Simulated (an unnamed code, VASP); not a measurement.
# GaSbCl2 (honeycomb GaSb sheet capped with Cl on both sides) in two plane-wave programs, part 2 of 2

Wanted: the spread between two codes on one cell, functional and k mesh. Of the first pair: The structure shown is the end of the unnamed-code relaxation below.

VASP 6.6.1 and the unnamed code.

So far. Step 4 (Side by side): The largest component of a force difference here is 23 meV/Å. A gap on the mesh is an upper bound, since the band edges may lie between its points. Where the cell holds vacuum, a pressure given here is an average over it and none of the material.

**6. VASP: single point, PBE, start cell, pair 2**

Level of this step: PBE; plane waves and PAW (Ga_d, Sb, Cl) (VASP).

The same cell, functional, mesh and smearing now go to VASP, with its own data sets.

INCAR reads:

```
SYSTEM = GaSbCl2
PREC = Accurate
ENCUT = 400
EDIFF = 1E-06
NELM = 120
ISMEAR = -1
SIGMA = 0.05
LREAL = .FALSE.
ALGO = Normal
GGA = PE
NBANDS = 22
LORBIT = 11
LWAVE = .FALSE.
LCHARG = .FALSE.
ISIF = 2
LASPH = .TRUE.
GGA_COMPAT = .FALSE.
EFERMI = MIDGAP
```

POSCAR reads:

```
GaSbCl2
1.0
    4.6195590000      0.0000000000      0.0000000000
   -2.3097790000      4.0006550000      0.0000000000
    0.0000000000      0.0000000000     18.2500000000
Ga Sb Cl
1 1 2
Direct
    0.3333332195      0.6666665833      0.5187671233
    0.6666665640      0.3333334167      0.4858904110
    0.3333332195      0.6666665833      0.6415068493
    0.6666665640      0.3333334167      0.3538356164
```

KPOINTS reads:

```
Automatic mesh
0
Gamma
4 4 1
0 0 0
```

PAW data sets: Ga_d, Sb and Cl (PBE family, release 64).

Started as:

```console
> mpirun -np 1 vasp_std
```

Numbers of over 12 decimals in the logs are rounded to 6 here.

What it wrote:

```text
[... set-up lines as in an earlier step ...]
 entering main loop
       N       E                     dE             d eps       ncg     rms          rms(c)
DAV:   1     0.215747549879E+03    0.21575E+03   -0.11050E+04   192   0.970E+02
DAV:   2     0.184108516199E+02   -0.19734E+03   -0.19144E+03   254   0.225E+02
DAV:   3    -0.123579161826E+02   -0.30769E+02   -0.30261E+02   220   0.927E+01
DAV:   4    -0.136374378525E+02   -0.12795E+01   -0.12764E+01   238   0.229E+01
[...]
DAV:  18    -0.130035179438E+02   -0.57829E-05   -0.36370E-07   148   0.407E-03    0.164E-03
DAV:  19    -0.130035281829E+02   -0.10239E-04   -0.20592E-06   162   0.816E-03    0.109E-03
DAV:  20    -0.130035287704E+02   -0.58748E-06   -0.80911E-08   142   0.302E-03
   1 F= -.13003529E+02 E0= -.12997646E+02  d E =-.117649E-01
```

Hardware: 1 MPI rank of Intel Xeon Platinum 8375C at 2.90GHz (Ice Lake), shared host.

OUTCAR, selected parts (step 6):

```text
  Total       -0.2016616     -0.2016616     -2.4155205     -0.0000000      0.0000000      0.0000000
  in kB       -0.9579424     -0.9579422    -11.4743164     -0.0000001      0.0000000      0.0000000
  external PRESSURE =      -4.4634003 kB  Pullay stress =       0.0000000 kB

 POSITION                                       TOTAL-FORCE (eV/Angst)
 -----------------------------------------------------------------------------------
      0.00000      2.66710      9.46750        -0.000000      0.000000      0.685705
      2.30978      1.33355      8.86750        -0.000000      0.000000     -0.649693
      0.00000      2.66710     11.70750         0.000000     -0.000000     -0.537286
      2.30978      1.33355      6.45750         0.000000      0.000000      0.501273
 -----------------------------------------------------------------------------------
    total drift:                                0.001269      0.000117      0.000941

  FREE ENERGIE OF THE ION-ELECTRON SYSTEM (eV)
  ---------------------------------------------------
  free  energy   TOTEN  =       -13.0035287704 eV

  energy  without entropy=      -12.9917639018  energy(sigma->0) =      -12.99764634

[... 3 further parts left out ...]
[key lines of the parts left out:]
E-fermi :  -3.6673
```

**7. Side by side**

What differs besides the data sets and the points named for the pairs above, as far as they apply: the data sets hold 42 valence electrons in the unnamed code (on its PAW soft_1 files) and 32 in VASP; the cutoff is 420 eV in the unnamed code and 400 eV in VASP. Total energies have different zeros and are not compared.

Forces (eV/Å; atoms numbered as in POSCAR):

```
atom       unnamed x, y, z          VASP x, y, z
 Ga1   0.000, 0.000, 0.674   0.000, 0.000, 0.686
 Sb2  0.000, 0.000, -0.634  0.000, 0.000, -0.650
 Cl3  0.000, 0.000, -0.526  0.000, 0.000, -0.537
 Cl4   0.000, 0.000, 0.486   0.000, 0.000, 0.501
```

The forces differ by 7.9 meV/Å r.m.s., which is 2.3 % of the r.m.s. force of 0.345 eV/Å (both taken over all components). Where the cell holds vacuum, a pressure given here is an average over it and none of the material.

**8. The unnamed code: relaxation, PBE**

This run makes the geometry at which the two programs are then compared.

The structure compared here is the end of the unnamed-code relaxation.

This is the run of step 5 again, met here at its other cell.

**9. VASP: single point, PBE, cell relaxed in part, pair 3**

The same cell, functional, mesh and smearing now go to VASP, with its own data sets.

Edit INCAR of step 6 so:

```diff
@@ -2,3 +2,3 @@
 PREC = Accurate
-ENCUT = 400
+ENCUT = 500
 EDIFF = 1E-06
```

POSCAR reads:

```
GaSbCl2
1.0
    4.5470331351     -0.0000002841      0.0000000000
   -2.2735163215      3.9378463489      0.0000000000
    0.0000000000      0.0000000000     18.2500000000
Ga Sb Cl
1 1 2
Direct
    0.3333333333      0.6666666667      0.5221449359
    0.6666666667      0.3333333333      0.4828326258
    0.3333333333      0.6666666667      0.6416961512
    0.6666666667      0.3333333333      0.3533262871
```

KPOINTS is that of step 6.

Started as:

```console
> mpirun -np 1 vasp_std
```

What it wrote:

```text
[... set-up lines as in an earlier step ...]
 entering main loop
       N       E                     dE             d eps       ncg     rms          rms(c)
DAV:   1     0.244712398063E+03    0.24471E+03   -0.12090E+04   176   0.114E+03
DAV:   2     0.236941250309E+02   -0.22102E+03   -0.21379E+03   268   0.244E+02
DAV:   3    -0.121603772405E+02   -0.35855E+02   -0.35315E+02   214   0.101E+02
DAV:   4    -0.135774219682E+02   -0.14170E+01   -0.14145E+01   250   0.248E+01
[...]
DAV:  19    -0.130468353833E+02   -0.40224E-05   -0.27854E-07   148   0.419E-03    0.319E-03
DAV:  20    -0.130468474222E+02   -0.12039E-04   -0.14047E-06   174   0.585E-03    0.229E-03
DAV:  21    -0.130468479549E+02   -0.53270E-06   -0.91210E-08   148   0.281E-03
   1 F= -.13046848E+02 E0= -.13044950E+02  d E =-.379652E-02
```

Parts of OUTCAR (step 9):

```text
  Total       -0.0594678     -0.0594678     -0.1127237     -0.0000000     -0.0000000     -0.0000000
  in kB       -0.2915700     -0.2915700     -0.5526830     -0.0000000     -0.0000000     -0.0000000
  external PRESSURE =      -0.3786077 kB  Pullay stress =       0.0000000 kB

 POSITION                                       TOTAL-FORCE (eV/Angst)
 -----------------------------------------------------------------------------------
      0.00000      2.62523      9.52915         0.000000     -0.000000      0.021568
      2.27352      1.31262      8.81170         0.000000     -0.000000     -0.007457
      0.00000      2.62523     11.71095        -0.000000      0.000000     -0.022781
      2.27352      1.31262      6.44820        -0.000000      0.000000      0.008670
 -----------------------------------------------------------------------------------
    total drift:                                0.000000      0.000000      0.002420

  FREE ENERGIE OF THE ION-ELECTRON SYSTEM (eV)
  ---------------------------------------------------
  free  energy   TOTEN  =       -13.0468479549 eV

  energy  without entropy=      -13.0430514367  energy(sigma->0) =      -13.04494970

[... 1 part as in an earlier step ...]

[... 2 further parts left out ...]
[key lines of the parts left out:]
E-fermi :  -3.2136
```

**10. Differences**

What differs besides the data sets and the points named for the pairs above, as far as they apply: the data sets hold 42 valence electrons in the unnamed code (on its PAW soft_1 files) and 32 in VASP. Total energies have different zeros and are not compared.

Both answers:

```
              quantity  unnamed  VASP  difference
        pressure (GPa)   -0.01  -0.04       +0.03
gap on the k mesh (eV)   0.280  0.283      -0.003
```

The largest component of a force difference here is 23 meV/Å. A gap on the mesh is an upper bound, since the band edges may lie between its points. Where the cell holds vacuum, a pressure given here is an average over it and none of the material.

**11. Summary of results**

```
difference in gap on the k mesh (single point, PBE, cell relaxed in part, pair 1) : -0.0040 eV
r.m.s. force difference (single point, PBE, cell relaxed in part, pair 1)         : 9.3 meV/Å
r.m.s. force difference (single point, PBE, start cell, pair 2)                   : 2.3 % of the r.m.s. force
difference in gap on the k mesh (single point, PBE, cell relaxed in part, pair 3) : -0.0032 eV
r.m.s. force difference (single point, PBE, cell relaxed in part, pair 3)         : 9.6 meV/Å
```

In words: The r.m.s. force difference is 9.6 meV/Å (single point, PBE, cell relaxed in part, pair 3), within the 12 meV/Å picked in this series as the mark of a large difference. The data sets hold unlike numbers of valence electrons (42 in the unnamed code and 32 in VASP), so part of the differences may come from the potentials. 1 further pair of this series is not shown here. Such differences can come from data sets, numerical settings and the points named under the comparisons, not from the functional's error against experiment.

[Lines on the potential files, build, host, timing and source positions are cut from VASP's logs without a mark.]

[Logs are printed without paths, hosts, clocks, repeated set-up lines and the standing remarks that a program may print on its own settings, such as how far it seeks lower states.]

[Hosts, paths, dates, database ids (printed as entryN), source tags and the programs' standing remarks are cut or masked in the printed files.]

[VASP runs that did not converge can be left out without a line of their own.]
